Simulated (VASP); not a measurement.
Input:

```
CELL_PARAMETERS angstrom
      0.00000     3.30303     3.30303
      3.30303     0.00000     3.30303
      3.30303     3.30303     0.00000
ATOMIC_POSITIONS crystal
  Sn 0.00000 0.00000 0.00000
  Sn 0.25000 0.25000 0.25000
```

Method: revTPSS meta-GGA, VASP's PBE PAW potentials (set 64) (plane waves; VASP 6.6.1). Run with 520 eV cut-off, 10×10×10 Γ-centred mesh, first-order Methfessel-Paxton smearing of 0.10 eV, potentials Sn_d.

Problem. Give the stress tensor in GPa (positive for a compressed cell).

Solution. 
```
-1.11   0.00   0.00
 0.00  -1.11   0.00
 0.00   0.00  -1.11
```
The pressure is its mean diagonal, -1.11 GPa.

The compound is Sn in the diamond structure, grey tin, stable below 13 °C. This cell is one point of a volume scan, at 1.03 of the reference volume.
